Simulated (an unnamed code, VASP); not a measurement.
# TiO2 in two plane-wave programs

Aim: how closely do two programs agree when they are given the same cell, functional and k mesh? The cell is taken from a series of runs on this material, whose earlier steps may have relaxed, scaled, displaced or heated it; both programs get it as it stands.

Method: plane waves, with VASP 6.6.1 beside it; PBE, in the unnamed code.

**1. The structure**

The cell holds 3 atoms: 1 Ti and 2 O. Its edges and angles: a = 2.882 Å, b = 2.990 Å, c = 28.700 Å, α = 90.0°, β = 90.0°, γ = 118.8°. Vacuum lies along c.

**2. VASP: zone-centre phonons, PBE, pair 1**

Second derivatives magnify differences that forces hide, and they need a tight electronic threshold.

Lines of VASP's logs that name or quote its potential files are left out.

Input file INCAR:

```
SYSTEM = TiO2
PREC = Accurate
ENCUT = 600
EDIFF = 1E-08
NELM = 120
ISMEAR = 0
SIGMA = 0.01
LREAL = .FALSE.
ALGO = Normal
GGA = PE
NBANDS = 18
LASPH = .TRUE.
LORBIT = 11
LWAVE = .FALSE.
LCHARG = .FALSE.
ISIF = 2
IBRION = 8
GGA_COMPAT = .FALSE.
EFERMI = MIDGAP
NELMDL = -8
KPAR = 2
```

Input file POSCAR:

```
TiO2
1.0
    2.8816503617      0.0000000000      0.0000000000
   -1.4408251808      2.6203615390      0.0000000000
    0.0000000000      0.0000000000     28.7000000000
Ti O
1 2
Direct
    0.3309449651      0.6618899302      0.3484320557
    0.6678608508      0.3357217017      0.3874180377
    0.6678608508      0.3357217017      0.3094460737
```

Input file KPOINTS:

```
Automatic mesh
0
Gamma
12 12 1
0 0 0
```

The projector-augmented-wave data sets are Ti_sv and O (PBE family, release 64).

On the command line:

```
$ mpirun -np 2 vasp_std
```

Numbers of over 12 decimals in the logs are rounded to 6 here.

What it wrote:

```text
[banner, memory and clock lines left out]
running    2 mpi-ranks, on    1 nodes
 distrk:  each k-point on    1 cores,    2 groups
 distr:  one band on    1 cores,    1 groups

 POSCAR found type information on POSCAR TiO
 POSCAR found :  2 types and       3 ions
 LDA part: xc-table for (Slater+PW92), standard interpolation
 POSCAR, INCAR and KPOINTS ok, starting setup
 FFT: planning ... GRIDC
 FFT: planning ... GRID_SOFT
 FFT: planning ... GRID
 WAVECAR not read
 entering main loop
       N       E                     dE             d eps       ncg     rms          rms(c)
DAV:   1     0.234980775623E+03    0.23498E+03   -0.12330E+04  1892   0.118E+03
DAV:   2     0.457302929293E+01   -0.23041E+03   -0.22263E+03  2158   0.298E+02
DAV:   3    -0.321842883221E+02   -0.36757E+02   -0.36601E+02  2352   0.123E+02
DAV:   4    -0.335956036867E+02   -0.14113E+01   -0.14092E+01  2240   0.235E+01
DAV:   5    -0.336752597020E+02   -0.79656E-01   -0.79627E-01  2336   0.417E+00
DAV:   6    -0.336767905039E+02   -0.15308E-02   -0.15308E-02  2122   0.574E-01
DAV:   7    -0.336768241338E+02   -0.33630E-04   -0.33630E-04  2364   0.842E-02
DAV:   8    -0.336768245006E+02   -0.36680E-06   -0.36682E-06  2178   0.935E-03    0.204E+01
DAV:   9    -0.277832734335E+02    0.58936E+01   -0.70966E+01  1904   0.788E+01    0.205E+01
DAV:  10    -0.266282233895E+02    0.11551E+01   -0.61623E+01  1866   0.600E+01    0.968E+00
DAV:  11    -0.252450701229E+02    0.13832E+01   -0.28043E+00  1756   0.191E+01    0.377E+00
DAV:  12    -0.250634206611E+02    0.18165E+00   -0.10700E+00  2252   0.874E+00    0.159E+00
DAV:  13    -0.250680917536E+02   -0.46711E-02   -0.10768E-01  1808   0.309E+00    0.509E-01
DAV:  14    -0.250721834256E+02   -0.40917E-02   -0.20763E-02  2276   0.111E+00    0.750E-01
[...]
DAV:  25    -0.250644211108E+02   -0.66179E-05   -0.61511E-07  1886   0.705E-03    0.542E-04
DAV:  26    -0.250644251889E+02   -0.40781E-05   -0.19498E-07  1864   0.224E-03    0.496E-04
DAV:  27    -0.250644265223E+02   -0.13334E-05   -0.34713E-08  1742   0.125E-03    0.282E-04
DAV:  28    -0.250644270374E+02   -0.51514E-06   -0.62598E-09  1392   0.442E-04    0.242E-04
DAV:  29    -0.250644274344E+02   -0.39703E-06   -0.10492E-08  1490   0.968E-04    0.850E-05
DAV:  30    -0.250644275637E+02   -0.12922E-06   -0.15131E-09  1270   0.206E-04    0.916E-05
DAV:  31    -0.250644275917E+02   -0.28060E-07   -0.35062E-10  1026   0.252E-04    0.257E-05
DAV:  32    -0.250644276004E+02   -0.86693E-08    0.82611E-11  1012   0.893E-05
   1 F= -.25064428E+02 E0= -.25064428E+02  d E =0.000000E+00
 Linear response reoptimize wavefunctions to high precision
DAV:   1    -0.250644276053E+02   -0.49440E-08    0.17527E-10  1130   0.433E-05
DAV:   2    -0.250644276053E+02   -0.72760E-11    0.20805E-10   996   0.138E-05
 Linear response DOF=           6
 Linear response progress:
  Degree of freedom:   1/  6
       N       E                     dE             d eps       ncg     rms          rms(c)
RMM:   1    -0.672649849181E+00   -0.67265E+00    0.10354E+01  2742   0.127E+02
RMM:   2    -0.651608151301E+00    0.21042E-01   -0.14007E-01  4352   0.342E+00    0.270E-01
RMM:   3    -0.648717339700E+00    0.28908E-02   -0.23437E-02  5007   0.907E-01    0.147E-01
RMM:   4    -0.647732454029E+00    0.98489E-03   -0.14066E-02  5351   0.468E-01    0.288E-02
RMM:   5    -0.648570951647E+00   -0.83850E-03   -0.25028E-03  5828   0.181E-01    0.242E-02
RMM:   6    -0.649474026079E+00   -0.90307E-03   -0.26299E-04  5383   0.700E-02    0.902E-03
RMM:   7    -0.649738676414E+00   -0.26465E-03   -0.74606E-05  5601   0.369E-02    0.345E-03
RMM:   8    -0.649691843976E+00    0.46832E-04   -0.11267E-05  5882   0.168E-02    0.940E-04
RMM:   9    -0.649632637269E+00    0.59207E-04   -0.10028E-06  5787   0.895E-03    0.188E-03
RMM:  10    -0.649686063923E+00   -0.53427E-04    0.33701E-07  5430   0.494E-03    0.542E-04
RMM:  11    -0.649704273263E+00   -0.18209E-04   -0.18756E-07  5997   0.282E-03    0.855E-05
RMM:  12    -0.649712200664E+00   -0.79274E-05   -0.31637E-07  6057   0.162E-03    0.147E-04
[...]
RMM:  11    -0.695975947279E+00   -0.18540E-04   -0.41113E-06  3392   0.341E-03    0.176E-04
RMM:  12    -0.695988977304E+00   -0.13030E-04   -0.32905E-06  3373   0.222E-03    0.176E-04
RMM:  13    -0.695983643255E+00    0.53340E-05   -0.13597E-06  3410   0.139E-03    0.366E-05
RMM:  14    -0.695984050372E+00   -0.40712E-06   -0.72863E-07  3550   0.914E-04    0.438E-05
RMM:  15    -0.695983421122E+00    0.62925E-06   -0.57350E-07  3468   0.646E-04    0.818E-05
RMM:  16    -0.695985197107E+00   -0.17760E-05   -0.26417E-07  3178   0.578E-04    0.275E-05
RMM:  17    -0.695985455005E+00   -0.25790E-06   -0.18334E-07  3442   0.402E-04    0.279E-05
RMM:  18    -0.695986483232E+00   -0.10282E-05   -0.61542E-09  3347   0.314E-04    0.405E-05
RMM:  19    -0.695985579920E+00    0.90331E-06    0.44149E-08  3221   0.254E-04    0.809E-06
RMM:  20    -0.695985351042E+00    0.22888E-06    0.30935E-08  3434   0.202E-04    0.742E-06
RMM:  21    -0.695985218420E+00    0.13262E-06    0.58321E-08  3460   0.159E-04    0.113E-05
RMM:  22    -0.695985190363E+00    0.28056E-07    0.71600E-08  3475   0.128E-04    0.122E-05
RMM:  23    -0.695985191733E+00   -0.13697E-08    0.76923E-08  3548   0.104E-04    0.140E-05
[...]
RMM:  21    -0.987020790298E+00   -0.42197E-07   -0.15464E-07  3438   0.433E-05    0.120E-06
RMM:  22    -0.987020814487E+00   -0.24189E-07    0.20874E-08  3263   0.282E-05    0.547E-07
RMM:  23    -0.987020810163E+00    0.43242E-08    0.23247E-08  3353   0.167E-05    0.222E-07
 first order change of Fermi-energy  -0.56655E-03
 force on displaced ion       1 direction 3 :   0.000   0.006 -22.189
 Linear response progress:
  Degree of freedom:   4/  6
       N       E                     dE             d eps       ncg     rms          rms(c)
RMM:   1    -0.366343865269E+00   -0.36634E+00    0.16401E-01  5978   0.381E+00
RMM:   2    -0.353778507184E+00    0.12565E-01   -0.13640E-02  4935   0.927E-01    0.194E-01
RMM:   3    -0.355665367000E+00   -0.18869E-02   -0.32169E-03  5863   0.313E-01    0.104E-01
RMM:   4    -0.357622518714E+00   -0.19572E-02   -0.93177E-04  5693   0.191E-01    0.249E-02
RMM:   5    -0.357887086091E+00   -0.26457E-03   -0.37560E-04  6565   0.860E-02    0.648E-03
RMM:   6    -0.357882660413E+00    0.44257E-05   -0.72872E-05  6619   0.382E-02    0.456E-03
RMM:   7    -0.357875847415E+00    0.68130E-05   -0.19728E-05  6638   0.186E-02    0.337E-03
RMM:   8    -0.357870532062E+00    0.53154E-05   -0.15603E-05  6389   0.106E-02    0.725E-04
RMM:   9    -0.357872832393E+00   -0.23003E-05   -0.80539E-06  6649   0.570E-03    0.211E-04
RMM:  10    -0.357875300794E+00   -0.24684E-05   -0.17082E-06  6695   0.311E-03    0.102E-04
RMM:  11    -0.357875334252E+00   -0.33458E-07   -0.17584E-06  6684   0.170E-03    0.522E-05
RMM:  12    -0.357875084654E+00    0.24960E-06   -0.10728E-06  6759   0.975E-04    0.339E-05
RMM:  13    -0.357874734981E+00    0.34967E-06   -0.67019E-07  6803   0.555E-04    0.164E-05
RMM:  14    -0.357874693493E+00    0.41488E-07   -0.32972E-07  6801   0.319E-04    0.153E-05
RMM:  15    -0.357874681696E+00    0.11796E-07   -0.20363E-07  6726   0.185E-04    0.411E-06
RMM:  16    -0.357874649573E+00    0.32123E-07   -0.10883E-07  6825   0.108E-04    0.199E-06
RMM:  17    -0.357874646027E+00    0.35462E-08   -0.47093E-08  6866   0.619E-05    0.231E-06
 first order change of Fermi-energy  -0.49149E-04
 force on displaced ion       2 direction 1 :   1.001   0.082  -0.006
 Linear response progress:
  Degree of freedom:   5/  6
       N       E                     dE             d eps       ncg     rms          rms(c)
RMM:   1    -0.366924910778E+00   -0.36692E+00    0.16651E-01  3435   0.373E+00
RMM:   2    -0.354756765126E+00    0.12168E-01   -0.12616E-02  2889   0.881E-01    0.188E-01
RMM:   3    -0.356525694973E+00   -0.17689E-02   -0.27749E-03  3372   0.301E-01    0.102E-01
RMM:   4    -0.358330304260E+00   -0.18046E-02   -0.91532E-04  3287   0.195E-01    0.475E-02
RMM:   5    -0.358532167195E+00   -0.20186E-03   -0.36085E-04  3438   0.106E-01    0.218E-02
RMM:   6    -0.358662864815E+00   -0.13070E-03   -0.11668E-04  3662   0.581E-02    0.512E-03
RMM:   7    -0.358612856107E+00    0.50009E-04   -0.39116E-05  3823   0.290E-02    0.205E-03
RMM:   8    -0.358615577964E+00   -0.27219E-05   -0.95869E-06  3860   0.145E-02    0.148E-03
RMM:   9    -0.358625840387E+00   -0.10262E-04   -0.23202E-06  3764   0.789E-03    0.581E-04
RMM:  10    -0.358633379305E+00   -0.75389E-05    0.73433E-07  3809   0.441E-03    0.220E-04
RMM:  11    -0.358630412433E+00    0.29669E-05    0.48982E-07  3852   0.252E-03    0.137E-04
RMM:  12    -0.358630692641E+00   -0.28021E-06   -0.16102E-06  3971   0.144E-03    0.877E-05
RMM:  13    -0.358630371232E+00    0.32141E-06    0.54164E-08  3854   0.843E-04    0.495E-05
RMM:  14    -0.358630519994E+00   -0.14876E-06   -0.49531E-07  3836   0.502E-04    0.314E-05
RMM:  15    -0.358630598940E+00   -0.78946E-07    0.17993E-07  3954   0.278E-04    0.177E-05
RMM:  16    -0.358630692841E+00   -0.93901E-07    0.41342E-08  3541   0.194E-04    0.112E-05
RMM:  17    -0.358630704592E+00   -0.11751E-07    0.13058E-07  3760   0.112E-04    0.771E-06
RMM:  18    -0.358630702280E+00    0.23121E-08    0.10249E-08  3883   0.637E-05    0.596E-06
 first order change of Fermi-energy  -0.47493E+00
 force on displaced ion       2 direction 2 :   0.000   0.917   1.041
 Linear response progress:
  Degree of freedom:   6/  6
       N       E                     dE             d eps       ncg     rms          rms(c)
RMM:   1    -0.421357099367E+00   -0.42136E+00    0.12550E-01  3336   0.375E+00
RMM:   2    -0.404906464599E+00    0.16451E-01   -0.15755E-02  3030   0.896E-01    0.259E-01
RMM:   3    -0.405841223410E+00   -0.93476E-03   -0.20923E-03  3062   0.290E-01    0.154E-01
RMM:   4    -0.406512776702E+00   -0.67155E-03   -0.13547E-03  2910   0.261E-01    0.138E-01
RMM:   5    -0.406998744386E+00   -0.48597E-03   -0.54600E-04  3008   0.162E-01    0.212E-02
RMM:   6    -0.406824458139E+00    0.17429E-03   -0.17291E-04  3475   0.733E-02    0.902E-03
RMM:   7    -0.406826779572E+00   -0.23214E-05   -0.49822E-05  3786   0.354E-02    0.959E-03
RMM:   8    -0.406833548820E+00   -0.67692E-05   -0.12702E-05  3906   0.161E-02    0.114E-02
RMM:   9    -0.406768464737E+00    0.65084E-04   -0.72654E-06  3361   0.142E-02    0.667E-03
RMM:  10    -0.406761676022E+00    0.67887E-05   -0.14045E-05  3274   0.931E-03    0.325E-03
RMM:  11    -0.406746230639E+00    0.15445E-04   -0.11521E-05  3487   0.628E-03    0.125E-03
RMM:  12    -0.406733788173E+00    0.12442E-04   -0.81382E-06  3382   0.478E-03    0.914E-04
RMM:  13    -0.406727722182E+00    0.60660E-05    0.30356E-06  3591   0.217E-03    0.785E-04
RMM:  14    -0.406727017221E+00    0.70496E-06    0.16712E-06  3647   0.128E-03    0.422E-04
RMM:  15    -0.406725532673E+00    0.14845E-05    0.15203E-07  3468   0.107E-03    0.778E-05
RMM:  16    -0.406724606525E+00    0.92615E-06    0.28957E-08  3781   0.580E-04    0.144E-04
RMM:  17    -0.406724023167E+00    0.58336E-06    0.46248E-07  3745   0.295E-04    0.108E-04
RMM:  18    -0.406724006480E+00    0.16687E-07   -0.66946E-08  3638   0.188E-04    0.684E-05
RMM:  19    -0.406723894637E+00    0.11184E-06    0.21059E-07  3469   0.173E-04    0.207E-05
RMM:  20    -0.406723829797E+00    0.64840E-07    0.44717E-07  3832   0.809E-05    0.940E-06
RMM:  21    -0.406723803226E+00    0.26571E-07   -0.11156E-08  3481   0.552E-05    0.166E-06
RMM:  22    -0.406723786045E+00    0.17182E-07    0.72520E-08  3901   0.301E-05    0.180E-06
RMM:  23    -0.406723781506E+00    0.45387E-08   -0.16237E-09  3361   0.273E-05    0.174E-06
 first order change of Fermi-energy  -0.22341E+01
 force on displaced ion       2 direction 3 :   0.000   1.093 -20.428
 Linear response finished
```

From OUTCAR (step 2):

```text
ion  position               nearest neighbor table
   1  0.331  0.662  0.348-   2 2.01   3 2.01   2 2.01   3 2.01   2 2.09   3 2.09
   2  0.668  0.336  0.387-   1 2.01   1 2.01   1 2.09
   3  0.668  0.336  0.309-   1 2.01   1 2.01   1 2.09

  LATTYP: Found a base centered orthorhombic cell.
 ALAT       =     2.8816503617
 B/A-ratio  =     1.8186533480
 C/A-ratio  =     9.9595705230

 Subroutine GETGRP returns: Found  4 space group operations
 (whereof  2 operations were pure point group operations)

The static configuration has the point symmetry C_1h.
 The point group associated with its full space group is C_2v.

 Found     43 irreducible k-points:

   k-points           NKPTS =     43   k-points in BZ     NKDIM =     43   number of bands    NBANDS=     18

   dimension x,y,z NGX =    24 NGY =   24 NGZ =  240
   dimension x,y,z NGXF=    48 NGYF=   48 NGZF=  480

   ENCUT  =  600.0 eV  44.10 Ry    6.64 a.u.   5.76  5.97 57.32*2*pi/ulx,y,z

   NELECT =      24.0000    total number of electrons

 k-points in reciprocal lattice and weights: Automatic mesh
   0.00000000  0.00000000  0.00000000       0.007
   0.08333333  0.00000000  0.00000000       0.028
   0.16666667 -0.00000000  0.00000000       0.028
   0.25000000  0.00000000  0.00000000       0.028
   0.33333333  0.00000000  0.00000000       0.028
   0.41666667  0.00000000  0.00000000       0.028
   0.50000000  0.00000000  0.00000000       0.014
   0.00000000  0.08333333  0.00000000       0.014
   0.08333333  0.08333333  0.00000000       0.028
[...]
0.16666667  0.41666667  0.00000000       0.014
   0.00000000  0.50000000  0.00000000       0.007

 average (electrostatic) potential at core
       1 -87.5804       2 -80.5971       3 -80.5971

  Total       -1.3998470     -3.3415144      0.0557466     -0.0000000      0.0000000      0.0000000
  in kB      -10.3491996    -24.7041272      0.4121396     -0.0000000      0.0000000      0.0000000
  external PRESSURE =     -11.5470624 kB  Pullay stress =       0.0000000 kB

  energy-cutoff  :      600.00
  volume of cell :      216.71
      direct lattice vectors                 reciprocal lattice vectors
     2.881650362  0.000000000  0.000000000     0.347023363  0.190813364  0.000000000
    -1.440825181  2.620361539  0.000000000     0.000000000  0.381626728  0.000000000
     0.000000000  0.000000000 28.700000000     0.000000000  0.000000000  0.034843206

 POSITION                                       TOTAL-FORCE (eV/Angst)
 -----------------------------------------------------------------------------------
      0.00000      1.73439     10.00000         0.000000      0.024910     -0.000000
      1.44083      0.87971     11.11890        -0.000000     -0.012455      0.061012
      1.44083      0.87971      8.88110        -0.000000     -0.012455     -0.061012
 -----------------------------------------------------------------------------------
    total drift:                                0.000001     -0.000334     -0.000017

 Eigenvectors and eigenvalues of the dynamical matrix
 ----------------------------------------------------

   1 f  =   21.347475 THz   134.130142 2PiTHz  712.075125 cm-1    88.286024 meV
             X         Y         Z           dx          dy          dz
      0.000000  1.734391 10.000000    -0.000000   -0.037702    0.000000
      1.440825  0.879712 11.118898     0.000000    0.032551   -0.705854
      1.440825  0.879712  8.881102     0.000000    0.032551    0.705854

   2 f  =   16.854858 THz   105.902194 2PiTHz  562.217536 cm-1    69.706059 meV
             X         Y         Z           dx          dy          dz
      0.000000  1.734391 10.000000    -0.000000    0.000000    0.631791
      1.440825  0.879712 11.118898     0.000000    0.040593   -0.546600
      1.440825  0.879712  8.881102    -0.000000   -0.040593   -0.546600

   3 f  =   11.332329 THz    71.203126 2PiTHz  378.005822 cm-1    46.866728 meV
             X         Y         Z           dx          dy          dz
      0.000000  1.734391 10.000000     0.632775    0.000000   -0.000000
      1.440825  0.879712 11.118898    -0.547538   -0.000000   -0.000000
      1.440825  0.879712  8.881102    -0.547538   -0.000000    0.000000

   4 f  =   10.894055 THz    68.449367 2PiTHz  363.386564 cm-1    45.054172 meV
             X         Y         Z           dx          dy          dz
      0.000000  1.734391 10.000000     0.000000   -0.631080    0.000000
      1.440825  0.879712 11.118898    -0.000000    0.546899    0.042075
      1.440825  0.879712  8.881102    -0.000000    0.546899   -0.042075

   5 f/i=    0.000146 THz     0.000918 2PiTHz    0.004872 cm-1     0.000604 meV
             X         Y         Z           dx          dy          dz
      0.000000  1.734391 10.000000     0.000000   -0.000000    0.774294
      1.440825  0.879712 11.118898     0.000000   -0.000140    0.447476
      1.440825  0.879712  8.881102     0.000000    0.000140    0.447476

   6 f/i=    0.002269 THz     0.014258 2PiTHz    0.075695 cm-1     0.009385 meV
             X         Y         Z           dx          dy          dz
      0.000000  1.734391 10.000000     0.774335   -0.000000   -0.000000
      1.440825  0.879712 11.118898     0.447440   -0.000000   -0.000000
      1.440825  0.879712  8.881102     0.447440   -0.000000   -0.000000

   7 f/i=    0.010311 THz     0.064784 2PiTHz    0.343930 cm-1     0.042642 meV
             X         Y         Z           dx          dy          dz
      0.000000  1.734391 10.000000    -0.000000   -0.774801   -0.000000
      1.440825  0.879712 11.118898    -0.000000   -0.447037    0.000077
      1.440825  0.879712  8.881102    -0.000000   -0.447037   -0.000077

   8 f/i=   10.062491 THz    63.224493 2PiTHz  335.648558 cm-1    41.615099 meV
             X         Y         Z           dx          dy          dz
      0.000000  1.734391 10.000000    -0.000000    0.000000    0.036176
      1.440825  0.879712 11.118898     0.000000   -0.705941   -0.031520
      1.440825  0.879712  8.881102    -0.000000    0.705941   -0.031520

   9 f/i=   10.371749 THz    65.167623 2PiTHz  345.964318 cm-1    42.894089 meV
             X         Y         Z           dx          dy          dz
      0.000000  1.734391 10.000000     0.000000   -0.000000    0.000000
      1.440825  0.879712 11.118898    -0.707107   -0.000000   -0.000000
      1.440825  0.879712  8.881102     0.707107    0.000000   -0.000000

 ELASTIC MODULI CONTR FROM IONIC RELAXATION (kBar)
 Direction    XX          YY          ZZ          XY          YZ          ZX
 --------------------------------------------------------------------------------
 XX         -12.0806     -8.9495    -81.2111     -0.0000      0.0000     -0.0000
 YY          -8.9495    -42.6840    -69.5869     -0.0000     -0.0000      0.0000
 ZZ         -81.2111    -69.5869   -548.4011     -0.0000      0.0000     -0.0000
 XY          -0.0000     -0.0000     -0.0000     -0.5272      0.0000     -0.0000
 YZ           0.0000     -0.0000      0.0000      0.0000     -1.3288     -0.0000
 ZX          -0.0000      0.0000     -0.0000     -0.0000     -0.0000      0.0000
 --------------------------------------------------------------------------------
```

(Continued in part 2 of 3.)

[Lines on the potential files, build, host, timing and source positions are cut from VASP's logs without a mark.]

[Logs are printed without paths, hosts, clocks, repeated set-up lines and the standing remarks that a program may print on its own settings, such as how far it seeks lower states.]

[Hosts, paths, dates, database ids (printed as entryN), source tags and the programs' standing remarks are cut or masked in the printed files.]

[VASP runs that did not converge can be left out without a line of their own.]
